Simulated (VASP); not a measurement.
# NaTcO3 (Pm-3m) in VASP: notebook

Runs on NaTcO3. Level: LDA. Tasks: single point, relaxation of cell and atoms.

Program: VASP 6.6.1. These are calculated values, not measurements. Logs are shortened: lines on timing, memory, paths and dates and some standing lists are left out, and cuts for length are marked.

## Step 1: The cell of the first run

It takes space group Pm-3m (No. 221, cubic). The conventional cell has a = 3.786 Å, b = 3.786 Å, c = 3.786 Å, α = 90.00°, β = 90.00°, γ = 90.00°. Within 3.5 Å of Na (site symmetry m-3m) lie 12 O at 2.68 Å and 8 Tc at 3.28 Å. Within 2.5 Å of Tc (site symmetry m-3m) lie 6 O at 1.89 Å. Within 2.5 Å of O (site symmetry 4/mmm) lie 2 Tc at 1.89 Å.

## Step 2: Single point, LDA

INCAR

```
SYSTEM = NaTcO3
PREC     = Accurate       ! precision mode
ENCUT    = 520            ! plane-wave cutoff, eV
EDIFF    = 1E-6           ! SCF threshold, eV
ISMEAR   = -1             ! smearing method
SIGMA    = 0.02           ! smearing width, eV
LREAL    = .FALSE.        ! projectors in reciprocal space
LASPH    = .TRUE.         ! aspherical terms in the spheres
NELM     = 80             ! most SCF steps
ALGO     = Normal         ! electronic algorithm
ISIF     = 2              ! what is computed and relaxed
LWAVE    = .FALSE.        ! write WAVECAR
LCHARG   = .TRUE.         ! write CHGCAR
GGA      = CA             ! functional
LELF     = .TRUE.         ! ELF
LVHAR    = .TRUE.       
NBANDS   = 27             ! bands
```

KPOINTS

```
Automatic mesh
0
G
  6 6 6
  0 0 0
```

POSCAR

```
NaTcO3
1.0
    3.7858944940      0.0000000000      0.0000000000
    0.0000000000      3.7858944940      0.0000000000
    0.0000000000      0.0000000000      3.7858944940
Na Tc O
1 1 3
Direct
    0.0000000000      0.0000000000      0.0000000000
    0.5000000000      0.5000000000      0.5000000000
    0.5000000000      0.5000000000      0.0000000000
    0.5000000000      0.0000000000      0.5000000000
    0.0000000000      0.5000000000      0.5000000000
```

Potentials or basis: VASP PAW LDA potentials, release 64 (Na_pv, Tc_pv, O).

Started as:

```console
> cat potpaw_LDA.64/Na_pv/POTCAR potpaw_LDA.64/Tc_pv/POTCAR potpaw_LDA.64/O/POTCAR > POTCAR
> mpirun -np 1 vasp_std > vasp.out
```

OUTCAR:

```text
SYSTEM = NaTcO3
   PREC = Accurate
   ENCUT = 520
   EDIFF = 1E-6
   ISMEAR = -1
   LREAL = .FALSE.
   LASPH = .TRUE.
   NELM = 80
   ISIF = 2
   GGA = CA

 ion  position               nearest neighbor table
   1  0.000  0.000  0.000-
   2  0.500  0.500  0.500-   3 1.89   4 1.89   5 1.89   3 1.89   4 1.89   5 1.89
   3  0.500  0.500  0.000-   2 1.89   2 1.89
   4  0.500  0.000  0.500-   2 1.89   2 1.89
   5  0.000  0.500  0.500-   2 1.89   2 1.89

  LATTYP: Found a simple cubic cell.
 ALAT       =     3.7858944940

  Lattice vectors:

 A1 = (   3.7858944940,   0.0000000000,   0.0000000000)
 A2 = (   0.0000000000,   3.7858944940,   0.0000000000)
 A3 = (   0.0000000000,   0.0000000000,   3.7858944940)

Analysis of symmetry for initial positions (statically):
=====================================================================
 Subroutine PRICEL returns:
 Original cell was already a primitive cell.

 Routine SETGRP: Setting up the symmetry group for a
 simple cubic supercell.

 Subroutine GETGRP returns: Found 48 space group operations
 (whereof 48 operations were pure point group operations)
 out of a pool of 48 trial point group operations.

The static configuration has the point symmetry O_h .

Analysis of symmetry for dynamics (positions and initial velocities):
=====================================================================
 Subroutine PRICEL returns:
 Original cell was already a primitive cell.

 Routine SETGRP: Setting up the symmetry group for a
 simple cubic supercell.

 Subroutine GETGRP returns: Found 48 space group operations
 (whereof 48 operations were pure point group operations)
 out of a pool of 48 trial point group operations.

The dynamic configuration has the point symmetry O_h .

 Subroutine INISYM returns: Found 48 space group operations
 (whereof 48 operations are pure point group operations),
 and found     1 'primitive' translations

----------------------------------------------------------------------------------------

                                     Primitive cell

  volume of cell :      54.2632

  direct lattice vectors                    reciprocal lattice vectors
     3.785894494  0.000000000  0.000000000     0.264138370  0.000000000  0.000000000
     0.000000000  3.785894494  0.000000000     0.000000000  0.264138370  0.000000000
     0.000000000  0.000000000  3.785894494     0.000000000  0.000000000  0.264138370

  length of vectors
     3.785894494  3.785894494  3.785894494     0.264138370  0.264138370  0.264138370

  position of ions in fractional coordinates (direct lattice)
     0.000000000  0.000000000  0.000000000
     0.500000000  0.500000000  0.500000000
     0.500000000  0.500000000  0.000000000
     0.500000000  0.000000000  0.500000000
     0.000000000  0.500000000  0.500000000

  ion indices of the primitive-cell ions
   primitive index   ion index
                 1           1
                 2           2
                 3           3
                 4           4
                 5           5

----------------------------------------------------------------------------------------

 KPOINTS: Automatic mesh

Automatic generation of k-mesh.
 Grid dimensions read from file:
 generate k-points for:    6    6    6

 Generating k-lattice:

  Cartesian coordinates                     Fractional coordinates (reciprocal lattice)
     0.044023062  0.000000000  0.000000000     0.166666667  0.000000000  0.000000000
     0.000000000  0.044023062  0.000000000     0.000000000  0.166666667  0.000000000
     0.000000000  0.000000000  0.044023062     0.000000000  0.000000000  0.166666667

  Length of vectors
     0.044023062  0.044023062  0.044023062

  Shift w.r.t. Gamma in fractional coordinates (k-lattice)
     0.000000000  0.000000000  0.000000000

 Subroutine IBZKPT returns following result:
 ===========================================

 Found     20 irreducible k-points:

 Following reciprocal coordinates:
            Coordinates               Weight
  0.000000  0.000000  0.000000      1.000000
  0.166667  0.000000  0.000000      6.000000
  0.333333  0.000000  0.000000      6.000000
  0.500000  0.000000  0.000000      3.000000
  0.166667  0.166667  0.000000     12.000000
  0.333333  0.166667  0.000000     24.000000
[... 12 lines left out ...]
  0.500000  0.500000  0.333333      6.000000
  0.500000  0.500000  0.500000      1.000000
   k-points           NKPTS =     20   k-points in BZ     NKDIM =     20   number of bands    NBANDS=     27
   number of dos      NEDOS =    301   number of ions     NIONS =      5
   total plane-waves  NPLWV =  21952
   dimension x,y,z NGX =    28 NGY =   28 NGZ =   28
   dimension x,y,z NGXF=    56 NGYF=   56 NGZF=   56
   ions per type =               1   1   3
   NGX,Y,Z   is equivalent  to a cutoff of  12.30, 12.30, 12.30 a.u.
   NGXF,Y,Z  is equivalent  to a cutoff of  24.59, 24.59, 24.59 a.u.
 SYSTEM =  NaTcO3
   PREC   = accura    normal or accurate (medium, high low for compatibility)
   ISTART =      0    job   : 0-new  1-cont  2-samecut
   ICHARG =      2    charge: 1-file 2-atom 10-const
   ISPIN  =      1    spin polarized calculation?
   LNONCOLLINEAR =      F non collinear calculations
   LSORBIT =      F    spin-orbit coupling
   LASPH  =      T    aspherical Exc in radial PAW
   ENCUT  =  520.0 eV  38.22 Ry    6.18 a.u.   7.04  7.04  7.04*2*pi/ulx,y,z
   NELM   =     80;   NELMIN=  2; NELMDL= -5     # of ELM steps
   EDIFF  = 0.1E-05   stopping-criterion for ELM
   LREAL  =      F    real-space projection
   EDIFFG = 0.1E-04   stopping-criterion for IOM
   NSW    =      0    number of steps for IOM
   IBRION =     -1    ionic relax: 0-MD 1-quasi-New 2-CG
   NFREE  =      0    steps in history (QN), initial steepest desc. (CG)
   ISIF   =      2    stress and relaxation
   ISYM   =      2    0-nonsym 1-usesym 2-fastsym
   POTIM  = 0.5000    time-step for ionic-motion
   TEBEG  =    0.0;   TEEND  =   0.0 temperature during run
   PSTRESS=    0.0 pullay stress
   NELECT =      38.0000    total number of electrons
   NUPDOWN=      -1.0000    fix difference up-down
   EMIN   =  10.00;   EMAX   =-10.00  energy-range for DOS
   EFERMI =   0.00;   METHOD = LEGACY
   ISMEAR =    -1;   SIGMA  =   0.02  broadening in eV -4-tet -1-fermi 0-gaus
   EFERMI_NEDOS =   21; number of points for ismear=-14 and -15
   IALGO  =     38    algorithm
   IMIX   =      4    mixing-type and parameters
     AMIX     =   0.40;   BMIX     =  1.00
     AMIX_MAG =   1.60;   BMIX_MAG =  1.00
  volume/ion in A,a.u.               =      10.85        73.24
  Fermi-wavevector in a.u.,A,eV,Ry     =   1.453787  2.747260 28.755878  2.113497
  Thomas-Fermi vector in A             =   2.571013
   LORBIT       =      0    0 simple, 1 ext, 2 COOP (PROOUT), +10 PAW based schemes
   GGA     = CA    functional components
   LHFCALC =     F    Hartree Fock is set to
   AEXX    =    0.0000 exact exchange contribution
   IVDW    =     0    specifies the selected vdW correction
   LEPSILON=     F    determine dielectric tensor
   LRPA    =     F    only Hartree local field effects (RPA)
 non-spin polarized calculation
  energy-cutoff  :      520.00
  volume of cell :       54.26
 maximum number of plane-waves:      1492
   NGX = 15   NGY = 15   NGZ = 15

 number of electron      37.9999966 magnetization

 Free energy of the ion-electron system (eV)
  ---------------------------------------------------
  ext. energy  EPLUGINS =         0.00000000
  ---------------------------------------------------
  free energy    TOTEN  =       -38.91878801 eV

  energy without entropy =      -38.90861216  energy(sigma->0) =      -38.91370009

 E-fermi :   5.9985     XC(G=0): -11.6363

 val. band max:        5.9852844842   @ k =   0.5000   0.3333   0.0000
 cond. band min:       6.0207599692   @ k =   0.3333   0.3333   0.1667
 fundamental gap:      0.0354754850
 Fermi energy:         5.9984944088

 k-point     1 :       0.0000    0.0000    0.0000
  band No.  band energies     occupation
      1     -35.2951      2.00000
      2     -35.2951      2.00000
      3     -35.2951      2.00000
      4     -17.7835      2.00000
      5     -17.7835      2.00000
      6     -17.7835      2.00000
[... 19 lines left out ...]
     26      15.1776      0.00000
     27      18.9472      0.00000

 k-point     2 :       0.1667    0.0000    0.0000
  band No.  band energies     occupation
      1     -35.3106      2.00000
      2     -35.2944      2.00000
      3     -35.2944      2.00000
      4     -17.7972      2.00000
      5     -17.7829      2.00000
      6     -17.7829      2.00000
[... 19 lines left out ...]
     26      15.6430      0.00000
     27      18.7695      0.00000

 k-point     3 :       0.3333    0.0000    0.0000
  band No.  band energies     occupation
      1     -35.3414      2.00000
      2     -35.2929      2.00000
      3     -35.2929      2.00000
      4     -17.8239      2.00000
      5     -17.7817      2.00000
      6     -17.7817      2.00000
[... 19 lines left out ...]
     26      16.6864      0.00000
     27      18.4645      0.00000

 k-point     4 :       0.5000    0.0000    0.0000
  band No.  band energies     occupation
      1     -35.3566      2.00000
      2     -35.2921      2.00000
      3     -35.2921      2.00000
      4     -17.8370      2.00000
      5     -17.7811      2.00000
      6     -17.7811      2.00000
[... 19 lines left out ...]
     26      17.2966      0.00000
     27      18.3450      0.00000
[... 396 lines left out ...]
      4     -17.8080      2.00000
      5     -17.7995      2.00000
      6     -17.7969      2.00000
[... 19 lines left out ...]
     26      15.1906      0.00000
     27      16.7621      0.00000

 k-point    19 :       0.5000    0.5000    0.3333
  band No.  band energies     occupation
      1     -35.3508      2.00000
      2     -35.3508      2.00000
      3     -35.3348      2.00000
      4     -17.8047      2.00000
      5     -17.8047      2.00000
      6     -17.7961      2.00000
[... 19 lines left out ...]
     26      15.4058      0.00000
     27      16.5020      0.00000

 k-point    20 :       0.5000    0.5000    0.5000
  band No.  band energies     occupation
      1     -35.3499      2.00000
      2     -35.3499      2.00000
      3     -35.3499      2.00000
      4     -17.8022      2.00000
      5     -17.8022      2.00000
      6     -17.8022      2.00000
[... 19 lines left out ...]
     26      16.0993      0.00000
     27      16.0993      0.00000

------------------------ aborting loop because EDIFF is reached ----------------------------------------

  FORCE on cell =-STRESS in cart. coord.  units (eV):
  Direction    XX          YY          ZZ          XY          YZ          ZX
  --------------------------------------------------------------------------------------
  -------------------------------------------------------------------------------------
  Total       -0.2392126     -0.2392126     -0.2392126      0.0000000      0.0000000     -0.0000000
  in kB       -7.0629996     -7.0629996     -7.0629996      0.0000000      0.0000000     -0.0000000
  external PRESSURE =      -7.0629996 kB  Pullay stress =       0.0000000 kB

 VOLUME and BASIS-vectors are now :
 -----------------------------------------------------------------------------
  energy-cutoff  :      520.00
  volume of cell :       54.26
      direct lattice vectors                 reciprocal lattice vectors
     3.785894494  0.000000000  0.000000000     0.264138370  0.000000000  0.000000000
     0.000000000  3.785894494  0.000000000     0.000000000  0.264138370  0.000000000
     0.000000000  0.000000000  3.785894494     0.000000000  0.000000000  0.264138370

 POSITION                                       TOTAL-FORCE (eV/Angst)
 -----------------------------------------------------------------------------------
      0.00000      0.00000      0.00000         0.000000      0.000000      0.000000
      1.89295      1.89295      1.89295         0.000000      0.000000      0.000000
      1.89295      1.89295      0.00000         0.000000      0.000000      0.000000
      1.89295      0.00000      1.89295         0.000000      0.000000      0.000000
      0.00000      1.89295      1.89295         0.000000      0.000000      0.000000
 -----------------------------------------------------------------------------------
    total drift:                                0.000000      0.000000      0.000000

  FREE ENERGIE OF THE ION-ELECTRON SYSTEM (eV)
  ---------------------------------------------------
  free  energy   TOTEN  =       -38.9187880139 eV

  energy  without entropy=      -38.9086121622  energy(sigma->0) =      -38.91370009
```

Wall time 21 s (1 thread of Intel Xeon 8259CL, shared host); peak memory 0.15 GiB.

What came out:

* Free energy: -38.9188 eV
* Pressure: -0.7 GPa
* Band gap on the k mesh: zero (bands 19 and 20 overlap by 4.18 eV)

## Step 3: Relaxation of cell and atoms, LDA

This run uses another cell than the first one, of 13.87 Å³/atom.

INCAR

```
  PREC = Accurate
  ENCUT = 600
  EDIFF = 1E-6
  ISMEAR = -1
  SIGMA = 0.02
  LREAL = F
  LASPH = T
  NELM = 100
  ALGO = Normal
  ISIF = 3
  LWAVE = F
  LCHARG = F
  GGA = CA
  IBRION = 2
  NSW = 100
  EDIFFG = -0.01
```

KPOINTS

```
regular mesh
0
Gamma
  6 6 6
```

Edit POSCAR of step 2 so:

```diff
@@ -2,5 +2,5 @@
 1.0
-    3.7858944940      0.0000000000      0.0000000000
-    0.0000000000      3.7858944940      0.0000000000
-    0.0000000000      0.0000000000      3.7858944940
+    4.1085000000      0.0000000000      0.0000000000
+    0.0000000000      4.1085000000      0.0000000000
+    0.0000000000      0.0000000000      4.1085000000
 Na Tc O
```

Potentials or basis: VASP PAW LDA potentials, release 64 (Na_pv, Tc_pv, O).

Started as:

```console
> cat potpaw_LDA.64/Na_pv/POTCAR potpaw_LDA.64/Tc_pv/POTCAR potpaw_LDA.64/O/POTCAR > POTCAR
> mpirun -np 1 vasp_std > vasp.out
```

OUTCAR:

```text
PREC = Accurate
   ENCUT = 600
   EDIFF = 1E-6
   ISMEAR = -1
   LREAL = F
   LASPH = T
   NELM = 100
   ISIF = 3
   GGA = CA
   IBRION = 2
   NSW = 100
   EDIFFG = -0.01

 ion  position               nearest neighbor table
   1  0.000  0.000  0.000-
   2  0.500  0.500  0.500-   3 2.05   4 2.05   5 2.05   3 2.05   4 2.05   5 2.05
   3  0.500  0.500  0.000-   2 2.05   2 2.05
   4  0.500  0.000  0.500-   2 2.05   2 2.05
   5  0.000  0.500  0.500-   2 2.05   2 2.05

  LATTYP: Found a simple cubic cell.
 ALAT       =     4.1085000000

  Lattice vectors:

 A1 = (   4.1085000000,   0.0000000000,   0.0000000000)
 A2 = (   0.0000000000,   4.1085000000,   0.0000000000)
 A3 = (   0.0000000000,   0.0000000000,   4.1085000000)

Analysis of symmetry for initial positions (statically):
=====================================================================
[... 179 lines left out ...]
 cond. band min:       3.0058309347   @ k =   0.3333   0.3333   0.1667
 fundamental gap:      0.0176259448
 Fermi energy:         2.9942464843

 k-point     1 :       0.0000    0.0000    0.0000
  band No.  band energies     occupation
      1     -37.7580      2.00000
      2     -37.7580      2.00000
      3     -37.7580      2.00000
      4     -20.1574      2.00000
      5     -20.1574      2.00000
      6     -20.1574      2.00000
[... 742 lines left out ...]
--------------------------------------- Ionic step        7  -------------------------------------------

 number of electron      37.9999985 magnetization

 Free energy of the ion-electron system (eV)
  ---------------------------------------------------
  ext. energy  EPLUGINS =         0.00000000
  ---------------------------------------------------
  free energy    TOTEN  =       -38.96683270 eV

  energy without entropy =      -38.95673342  energy(sigma->0) =      -38.96178306

 E-fermi :   6.0541     XC(G=0): -11.6587

 val. band max:        6.0407090541   @ k =   0.5000   0.3333   0.0000
 cond. band min:       6.0768555214   @ k =   0.3333   0.3333   0.1667
 fundamental gap:      0.0361464674
 Fermi energy:         6.0541437949

 k-point     1 :       0.0000    0.0000    0.0000
  band No.  band energies     occupation
      1     -35.2507      2.00000
      2     -35.2507      2.00000
      3     -35.2507      2.00000
      4     -17.7411      2.00000
      5     -17.7411      2.00000
      6     -17.7411      2.00000
[... 541 lines left out ...]
  FREE ENERGIE OF THE ION-ELECTRON SYSTEM (eV)
  ---------------------------------------------------
  free  energy   TOTEN  =       -38.9668326990 eV

  energy  without entropy=      -38.9567334173  energy(sigma->0) =      -38.96178306

 reached required accuracy - stopping structural energy minimisation
```

OSZICAR:

```text
N       E                     dE             d eps       ncg     rms          rms(c)
DAV:   1     0.473152282914E+03    0.47315E+03   -0.22807E+04   936   0.197E+03
DAV:   2     0.131650675208E+01   -0.47184E+03   -0.46204E+03  1025   0.523E+02
DAV:   3    -0.449981079020E+02   -0.46315E+02   -0.45809E+02  1124   0.155E+02
DAV:   4    -0.461159791186E+02   -0.11179E+01   -0.11120E+01  1004   0.275E+01
[... 66 lines left out ...]
DAV:   3    -0.389669167242E+02    0.47763E-03   -0.29372E-03   969   0.381E-01    0.701E-02
DAV:   4    -0.389668396250E+02    0.77099E-04   -0.22086E-04   990   0.174E-01    0.370E-02
DAV:   5    -0.389668356338E+02    0.39912E-05   -0.80438E-05  1012   0.758E-02    0.129E-02
DAV:   6    -0.389668327752E+02    0.28586E-05   -0.11059E-05  1075   0.242E-02    0.359E-03
DAV:   7    -0.389668326990E+02    0.76285E-07   -0.12683E-06   537   0.944E-03
   7 F= -.38966833E+02 E0= -.38961783E+02  d E =-.578125E-03
```

It took 2.4 min on 1 thread of Intel Xeon 8259CL, shared host; peak memory 0.22 GiB.

Results:

| Item | Value |
| --- | --- |
| Free energy | -38.9668 eV |
| Relaxed volume | 10.81 Å³/atom |
| Relaxed cell | a = 3.781 Å, b = 3.781 Å, c = 3.781 Å, α = 90.00°, β = 90.00°, γ = 90.00° |
| Space group after relaxing (to 0.1 Å) | Pm-3m (No. 221) |
| Energy gained by relaxing | 385.3 meV/atom |
| Ionic steps | 7 |
| Pressure after relaxing | 0.0 GPa |
| Band gap on the k mesh | zero (bands 19 and 20 overlap by 4.20 eV) |

The path:
| step | energy change (eV) | largest force (eV/Å) | pressure (GPa) | volume (Å³) |
| --- | --- | --- | --- | --- |
| 1 | 0.0000 | 0.0000 | -31.79 | 69.35 |
| 2 | -0.5254 | 0.0000 | 59.78 | 45.23 |
| 3 | -1.9247 | 0.0000 | -1.54 | 54.39 |
| 4 | -1.9263 | 0.0000 | -0.30 | 54.10 |
| 5 | -1.9258 | 0.0000 | 0.88 | 53.82 |
| 6 | -1.9258 | 0.0000 | -0.90 | 54.25 |
| 7 | -1.9264 | 0.0000 | -0.01 | 54.03 |

Final structure:
```xyz
5
Lattice="3.7805 0.0000 0.0000 0.0000 3.7805 0.0000 0.0000 0.0000 3.7805" Properties=species:S:1:pos:R:3 pbc="T T T"
Na    0.0000    0.0000    3.7805
Tc    1.8903    1.8903    1.8903
O     1.8903    1.8903    3.7805
O     1.8903    0.0000    1.8903
O     0.0000    1.8903    1.8903
```

Caveat: the volume moved by over 15 % at a fixed basis, so the end points are rough.

The gap in the log of VASP goes by the Fermi energy; the results here count the filled bands.